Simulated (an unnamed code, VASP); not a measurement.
# WS2 (2H-WS2 bilayer, 3R (AB)): VASP beside the unnamed code, part 2 of 2

One calculation is typed for both programs; each brings its own data sets. How far apart do they land? Of the first pair: The structure shown is the start of the unnamed-code relaxation below; VASP solves that cell, so the two are compared at the walk's first step.

VASP 6.6.1 and the unnamed code.

So far: The starting structure; the unnamed code: relaxation, PBE with D3(BJ).

## Step 3: VASP: single point, PBE with D3(BJ), start cell, pair 1

Level of this step: PBE with D3(BJ), no spin polarisation; plane waves and PAW (S, W) (VASP).

The same cell, functional, mesh and smearing now go to VASP, with its own data sets.

Lines of VASP's logs that name or quote its potential files are left out.

The input, INCAR:

```
SYSTEM = WS2
PREC = Accurate
ENCUT = 520
EDIFF = 1E-06
NELM = 120
ISMEAR = -1
SIGMA = 0.05
LREAL = .FALSE.
ALGO = Normal
GGA = PE
IVDW = 12
NBANDS = 24
LASPH = .TRUE.
LORBIT = 11
LWAVE = .FALSE.
LCHARG = .FALSE.
ISIF = 2
LDIPOL = .TRUE.
IDIPOL = 3
DIPOL = 0.5 0.5 0.5
LVHAR = .TRUE.
GGA_COMPAT = .FALSE.
EFERMI = MIDGAP
NELMDL = -8
KPAR = 2
```

The input, POSCAR:

```
WS2
1.0
    3.1800000000      0.0000000000      0.0000000000
   -1.5900000000      2.7539610000      0.0000000000
    0.0000000000      0.0000000000     50.9512400000
S W
4 2
Direct
    0.3333333333      0.6666666667      0.4023454581
    0.3333333333      0.6666666667      0.4705600884
    0.6666666667      0.3333333333      0.5294399116
    0.6666666667      0.3333333333      0.5976545419
    0.0000000000      0.0000000000      0.4364527733
    0.3333333333      0.6666666667      0.5635472267
```

The input, KPOINTS:

```
Automatic mesh
0
Gamma
12 12 1
0 0 0
```

Potentials, in the order of the species: S and W (PBE family, release 64).

Started as:

```
$ mpirun -np 2 vasp_std
```

Numbers of over 12 decimals in the logs are rounded to 6 here.

The program printed:

```text
[banner, memory and clock lines left out]
running    2 mpi-ranks, on    1 nodes
 distrk:  each k-point on    1 cores,    2 groups
 distr:  one band on    1 cores,    1 groups

 POSCAR found type information on POSCAR S W
 POSCAR found :  2 types and       6 ions
 LDA part: xc-table for (Slater+PW92), standard interpolation
|                                                                             |
|           W    W    AA    RRRRR   N    N  II  N    N   GGGG   !!!           |
|           W    W   A  A   R    R  NN   N  II  NN   N  G    G  !!!           |
|           W    W  A    A  R    R  N N  N  II  N N  N  G       !!!           |
|           W WW W  AAAAAA  RRRRR   N  N N  II  N  N N  G  GGG   !            |
|           WW  WW  A    A  R   R   N   NN  II  N   NN  G    G                |
|           W    W  A    A  R    R  N    N  II  N    N   GGGG   !!!           |
|                                                                             |
|     One of the lattice vectors is very long (>50 A), but AMIN is rather     |
|     large. This can spoil convergence since charge sloshing might occur     |
|     along the long lattice vector. If problems with convergence are         |
|     observed, try to decrease AMIN to a smaller value (e.g. 0.01).          |
|     Note: This warning only applies if the self-consistency cycle is        |
|     used.                                                                   |
|                                                                             |

 POSCAR, INCAR and KPOINTS ok, starting setup
 FFT: planning ... GRIDC
 FFT: planning ... GRID_SOFT
 FFT: planning ... GRID
 WAVECAR not read
 entering main loop
       N       E                     dE             d eps       ncg     rms          rms(c)
DAV:   1     0.292635579575E+03    0.29264E+03   -0.11802E+04   920   0.109E+03
DAV:   2    -0.288240340132E+01   -0.29552E+03   -0.28294E+03  1440   0.205E+02
DAV:   3    -0.484492336388E+02   -0.45567E+02   -0.45309E+02  1144   0.959E+01
DAV:   4    -0.497894845820E+02   -0.13403E+01   -0.13329E+01  1280   0.203E+01
DAV:   5    -0.498306997608E+02   -0.41215E-01   -0.41176E-01  1296   0.336E+00
DAV:   6    -0.498320847441E+02   -0.13850E-02   -0.13844E-02  1320   0.624E-01
DAV:   7    -0.498321538586E+02   -0.69115E-04   -0.69106E-04  1368   0.126E-01
DAV:   8    -0.498321568988E+02   -0.30401E-05   -0.30401E-05  1264   0.210E-02    0.314E+01
DAV:   9    -0.472524654744E+02    0.25797E+01   -0.17746E+01  1312   0.199E+01    0.146E+01
DAV:  10    -0.469444634667E+02    0.30800E+00   -0.10309E+01  1232   0.169E+01    0.905E+00
DAV:  11    -0.464501186092E+02    0.49434E+00   -0.14579E+00  1272   0.705E+00    0.141E+00
DAV:  12    -0.464489780611E+02    0.11405E-02   -0.22593E-01  1272   0.234E+00    0.559E-01
DAV:  13    -0.464446769032E+02    0.43012E-02   -0.23667E-02  1280   0.914E-01    0.452E-01
DAV:  14    -0.464441259693E+02    0.55093E-03   -0.38784E-03  1264   0.361E-01    0.114E-01
[...]
DAV:  21    -0.464438764925E+02   -0.57459E-04   -0.25618E-06   976   0.706E-03    0.277E-03
DAV:  22    -0.464439096846E+02   -0.33192E-04   -0.27465E-06   944   0.543E-03    0.496E-03
DAV:  23    -0.464439274953E+02   -0.17811E-04   -0.50793E-07   776   0.229E-03    0.380E-03
DAV:  24    -0.464439614383E+02   -0.33943E-04   -0.90306E-07   816   0.287E-03    0.132E-03
DAV:  25    -0.464439651072E+02   -0.36689E-05   -0.18118E-07   704   0.142E-03    0.112E-03
DAV:  26    -0.464439746748E+02   -0.95677E-05   -0.21736E-07   664   0.174E-03    0.477E-04
DAV:  27    -0.464439779790E+02   -0.33042E-05   -0.90001E-08   584   0.104E-03    0.618E-04
DAV:  28    -0.464439786912E+02   -0.71218E-06   -0.17077E-08   512   0.594E-04
   1 F= -.48516731E+02 E0= -.48516731E+02  d E =-.531646E-06
```

Parts of OUTCAR (step 3):

```text
ion  position               nearest neighbor table
   1  0.333  0.667  0.402-   5 2.53   5 2.53   5 2.53
   2  0.333  0.667  0.471-   5 2.53   5 2.53   5 2.53
   3  0.667  0.333  0.529-   6 2.53   6 2.53   6 2.53
   4  0.667  0.333  0.598-   6 2.53   6 2.53   6 2.53
   5  0.000  0.000  0.436-   2 2.53   2 2.53   1 2.53   1 2.53   2 2.53   1 2.53
   6  0.333  0.667  0.564-   3 2.53   3 2.53   4 2.53   4 2.53   3 2.53   4 2.53

  LATTYP: Found a hexagonal cell.
 ALAT       =     3.1800000000
 C/A-ratio  =    16.0224025157

 Subroutine GETGRP returns: Found  6 space group operations
 (whereof  6 operations were pure point group operations)

The static configuration has the point symmetry C_3v.

 Found     19 irreducible k-points:

   k-points           NKPTS =     19   k-points in BZ     NKDIM =     19   number of bands    NBANDS=     24

   dimension x,y,z NGX =    24 NGY =   24 NGZ =  384
   dimension x,y,z NGXF=    48 NGYF=   48 NGZF=  768

   ENCUT  =  520.0 eV  38.22 Ry    6.18 a.u.   5.91  5.91 94.74*2*pi/ulx,y,z

   NELECT =      36.0000    total number of electrons

 k-points in reciprocal lattice and weights: Automatic mesh
   0.00000000  0.00000000  0.00000000       0.007
   0.08333333  0.00000000  0.00000000       0.042
   0.16666667  0.00000000  0.00000000       0.042
   0.25000000  0.00000000  0.00000000       0.042
   0.33333333  0.00000000  0.00000000       0.042
   0.41666667 -0.00000000  0.00000000       0.042
   0.50000000  0.00000000  0.00000000       0.021
   0.08333333  0.08333333  0.00000000       0.042
   0.16666667  0.08333333  0.00000000       0.083
[...]
0.33333333  0.25000000  0.00000000       0.083
   0.33333333  0.33333333  0.00000000       0.014

 dipolmoment           0.000000      0.000000     -0.002195 electrons x Angstroem

 average (electrostatic) potential at core
       1 -94.2780       2 -94.2974       3 -94.3395       4 -94.3236       5 -48.8748
       6 -48.9172

 E-fermi :  -2.2213

 k-point     1 :       0.0000    0.0000    0.0000
  band No.  band energies     occupation
    ...
     14      -3.8056      2.00000
     15      -3.7579      2.00000
     16      -3.7579      2.00000
     17      -3.6941      2.00000
     18      -3.0697      2.00000
     19      -0.3808      0.00000
     20      -0.3808      0.00000
     21      -0.2928      0.00000
     22      -0.2928      0.00000
     23      -0.1331      0.00000
    ...

 k-point     2 :       0.0833    0.0000    0.0000
  band No.  band energies     occupation
    ...
     14      -3.9339      2.00000
     15      -3.9309      2.00000
     16      -3.8667      2.00000
     17      -3.6634      2.00000
     18      -3.1403      2.00000
     19      -0.6523      0.00000
     20      -0.5732      0.00000
     21      -0.4640      0.00000
     22      -0.3659      0.00000
     23      -0.2342      0.00000
    ...

 k-point     3 :       0.1667    0.0000    0.0000
  band No.  band energies     occupation
    ...
     14      -4.3538      2.00000
     15      -4.3422      2.00000
     16      -4.1730      2.00000
     17      -3.6971      2.00000
     18      -3.4220      2.00000
     19      -1.1920      0.00000
     20      -0.9136      0.00000
     21      -0.6288      0.00000
     22      -0.5170      0.00000
     23      -0.3025      0.00000
    ...

 Edisp (eV)   -2.07275

  Total      -7.66266    -7.66266   -19.55573    -0.00000    -0.00000    -0.00000
  in kB     -27.51380   -27.51380   -70.21742    -0.00000    -0.00000    -0.00000
  external pressure =      -41.75 kB  Pullay stress =        0.00 kB

  energy-cutoff  :      520.00
  volume of cell :      446.21
      direct lattice vectors                 reciprocal lattice vectors
     3.180000000  0.000000000  0.000000000     0.314465409  0.181556674  0.000000000
    -1.590000000  2.753961000  0.000000000     0.000000000  0.363113348  0.000000000
     0.000000000  0.000000000 50.951240000     0.000000000  0.000000000  0.019626608

 POSITION                                       TOTAL-FORCE (eV/Angst)
 -----------------------------------------------------------------------------------
     -0.00000      1.83597     20.50000         0.000000     -0.000000      2.766664
     -0.00000      1.83597     23.97562        -0.000000     -0.000000     -2.756807
      1.59000      0.91799     26.97562        -0.000000      0.000000      2.741832
      1.59000      0.91799     30.45124        -0.000000     -0.000000     -2.772413
      0.00000      0.00000     22.23781         0.000000      0.000000      0.040674
     -0.00000      1.83597     28.71343         0.000000     -0.000000     -0.019950
 -----------------------------------------------------------------------------------
    total drift:                               -0.000000     -0.000001     -0.000327

  FREE ENERGIE OF THE ION-ELECTRON SYSTEM (eV)
  ---------------------------------------------------
  free  energy   TOTEN  =       -48.5167312998 eV

  energy  without entropy=      -48.5167307682  energy(sigma->0) =      -48.51673103

 vacuum level on the upper side and lower side of the slab         2.690         2.735

 total charge
# of ion       s       p       d       tot
------------------------------------------
    1        1.365   2.285   0.000   3.650
    2        1.366   2.284   0.000   3.650
    3        1.367   2.282   0.000   3.650
    4        1.365   2.285   0.000   3.649
    5        0.509   0.590   3.985   5.084
    6        0.510   0.590   3.985   5.084
--------------------------------------------------
tot          6.482  10.316   7.970  24.768

[... 3 further parts left out ...]
```

This run has no spin polarisation, so a moment on W, if there is one, isn't seen. The data set W keeps the semicore shell frozen, which is cheaper and a little less accurate.

## Step 4: Comparison

Known differences besides the potentials themselves: the unnamed code cuts the interaction across the vacuum, VASP repeats the sheet with a dipole correction (LDIPOL); the data sets hold 52 valence electrons in the unnamed code (on its default PAW (the set named soft_2) files) and 36 in VASP; the cutoff is 420 eV in the unnamed code and 520 eV in VASP. Total energies have different zeros and are not compared.

Forces (eV/Å; atoms numbered as in POSCAR):

| atom | unnamed code x, y, z | VASP x, y, z |
| --- | --- | --- |
| S1 | 0.000, 0.000, 2.679 | 0.000, 0.000, 2.767 |
| S2 | 0.000, 0.000, -2.670 | 0.000, 0.000, -2.757 |
| S3 | 0.000, 0.000, 2.655 | 0.000, 0.000, 2.742 |
| S4 | 0.000, 0.000, -2.684 | 0.000, 0.000, -2.772 |
| W5 | 0.000, 0.000, 0.041 | 0.000, 0.000, 0.041 |
| W6 | 0.000, 0.000, -0.020 | 0.000, 0.000, -0.020 |

The forces differ by 41 meV/Å r.m.s., which is 3.2 % of the r.m.s. force of 1.301 eV/Å (both taken over all components). Where the cell holds vacuum, a pressure given here is an average over it and none of the material.

## Step 5: What the set-up changes

Further runs change the set-up of one program: the unnamed code's method, potentials or start, or VASP's data sets, cutoff or form of LDA. The table gives that difference for each run.

| run | r.m.s. force difference (meV/Å) |
| --- | --- |
| as above | 41 |
| VASP with the data sets S and W_sv and a cutoff of 400 eV | 1.5 |

## Step 6: unnamed code: relaxation, PBE with D3(BJ)

This run makes the geometry at which the two programs are then compared.

The structure compared here is the end of the unnamed-code relaxation.

This is the run of step 2 again, met here at its other cell.

## Step 7: VASP: single point, PBE with D3(BJ), relaxed cell, pair 2

The same cell, functional, mesh and smearing now go to VASP, with its own data sets.

INCAR is that of step 3.

The input, POSCAR:

```
WS2
1.0
    3.1583807114      0.0000000000      0.0000000000
   -1.5791903557      2.7352379309      0.0000000000
    0.0000000000      0.0000000000     50.9512404664
S W
4 2
Direct
    0.3333333333      0.6666666667      0.4095837943
    0.3333333333      0.6666666667      0.4713853804
    0.6666666667      0.3333333333      0.5286042080
    0.6666666667      0.3333333333      0.5904163691
    0.0000000000      0.0000000000      0.4405227388
    0.3333333333      0.6666666667      0.5594875095
```

KPOINTS is that of step 3.

Started as:

```
$ mpirun -np 2 vasp_std
```

The program printed:

```text
[banner, memory and clock lines left out]
running    2 mpi-ranks, on    1 nodes
[...]
LDA part: xc-table for (Slater+PW92), standard interpolation
 [... a notice as in an earlier step ...]

 POSCAR, INCAR and KPOINTS ok, starting setup
[...]
entering main loop
       N       E                     dE             d eps       ncg     rms          rms(c)
DAV:   1     0.299260441739E+03    0.29926E+03   -0.12040E+04   968   0.109E+03
DAV:   2    -0.533467245366E+01   -0.30460E+03   -0.29110E+03  1448   0.211E+02
DAV:   3    -0.490664182897E+02   -0.43732E+02   -0.43506E+02  1184   0.957E+01
DAV:   4    -0.501821592545E+02   -0.11157E+01   -0.11104E+01  1256   0.191E+01
[...]
DAV:  27    -0.473634210815E+02   -0.17457E-04   -0.40639E-07   720   0.269E-03    0.762E-03
DAV:  28    -0.473634276989E+02   -0.66174E-05   -0.16214E-07   664   0.177E-03    0.107E-02
DAV:  29    -0.473634285028E+02   -0.80396E-06   -0.56807E-08   600   0.118E-03
   1 F= -.49582808E+02 E0= -.49582808E+02  d E =-.646844E-07
```

Hardware: 2 MPI ranks of Intel Xeon 6975P-C (Granite Rapids), shared host.

Parts of OUTCAR (step 7):

```text
 Edisp (eV)   -2.21938

  Total      -0.48309    -0.48309    -0.41327     0.00000     0.00000     0.00000
  in kB      -1.75843    -1.75843    -1.50430     0.00000     0.00000     0.00000
  external pressure =       -1.67 kB  Pullay stress =        0.00 kB

 POSITION                                       TOTAL-FORCE (eV/Angst)
 -----------------------------------------------------------------------------------
     -0.00000      1.82349     20.86880        -0.000000     -0.000000      0.057187
     -0.00000      1.82349     24.01767         0.000000     -0.000000     -0.056210
      1.57919      0.91175     26.93304         0.000000      0.000000      0.056475
      1.57919      0.91175     30.08245        -0.000000     -0.000000     -0.057646
      0.00000      0.00000     22.44518        -0.000000      0.000000     -0.000643
     -0.00000      1.82349     28.50658         0.000000     -0.000000      0.000838
 -----------------------------------------------------------------------------------
    total drift:                               -0.000000      0.000000     -0.000009

  FREE ENERGIE OF THE ION-ELECTRON SYSTEM (eV)
  ---------------------------------------------------
  free  energy   TOTEN  =       -49.5828079791 eV

  energy  without entropy=      -49.5828079144  energy(sigma->0) =      -49.58280795

[... 1 part as in an earlier step ...]

[... 2 further parts left out ...]
[key lines of the parts left out:]
E-fermi :  -1.8292
```

## Step 8: Differences

What differs besides the data sets and the points named for the pairs above, as far as they apply: the data sets hold 52 valence electrons in the unnamed code (on its default PAW (the set named soft_2) files) and 36 in VASP. Total energies have different zeros and are not compared.

Both answers:

| quantity | unnamed code | VASP | difference |
| --- | --- | --- | --- |
| gap on the k mesh (eV) | 1.365 | 1.383 | -0.019 |

Forces (eV/Å; atoms numbered as in POSCAR):

| atom | unnamed code x, y, z | VASP x, y, z |
| --- | --- | --- |
| S1 | 0.000, 0.000, -0.001 | 0.000, 0.000, 0.057 |
| S2 | 0.000, 0.000, 0.000 | 0.000, 0.000, -0.056 |
| S3 | 0.000, 0.000, 0.000 | 0.000, 0.000, 0.056 |
| S4 | 0.000, 0.000, 0.001 | 0.000, 0.000, -0.058 |
| W5 | 0.000, 0.000, 0.001 | 0.000, 0.000, -0.001 |
| W6 | 0.000, 0.000, -0.001 | 0.000, 0.000, 0.001 |

The forces differ by 27 meV/Å r.m.s., where the r.m.s. force is 0.000 eV/Å in the unnamed code and 0.027 eV/Å in VASP: the atoms lie near their places of rest in the unnamed code, so a percentage would say little (all taken over all components). A gap on the mesh is an upper bound, since the band edges may lie between its points; neither run holds spin-orbit coupling, which can move the band edges of a compound of W. Where the cell holds vacuum, a pressure given here is an average over it and none of the material.

## Step 9: Outcome

```
r.m.s. force difference (single point, PBE with D3(BJ), start cell, pair 1)   : 3.2 % of the r.m.s. force
r.m.s. force difference (single point, PBE with D3(BJ), relaxed cell, pair 2) : 27 meV/Å
```

The r.m.s. force difference is 27 meV/Å (single point, PBE with D3(BJ), relaxed cell, pair 2), beyond the 12 meV/Å picked in this series as the mark of a large difference. The data sets hold unlike numbers of valence electrons (52 in the unnamed code and 36 in VASP), so part of the differences may come from the potentials. Single point, PBE with D3(BJ), start cell, pair 1, VASP with the data sets S and W_sv and a cutoff of 400 eV: r.m.s. force difference goes from 41 to 1.5 meV/Å. What causes the difference of the single point, PBE with D3(BJ), relaxed cell, pair 2 pair stays open here. Such differences can come from data sets, numerical settings and the points named under the comparisons, not from the functional's error against experiment.

[Lines on the potential files, build, host, timing and source positions are cut from VASP's logs without a mark.]

[Logs are printed without paths, hosts, clocks, repeated set-up lines and the standing remarks that a program may print on its own settings, such as how far it seeks lower states.]

[Hosts, paths, dates, database ids (printed as entryN), source tags and the programs' standing remarks are cut or masked in the printed files.]

[VASP runs that did not converge can be left out without a line of their own.]
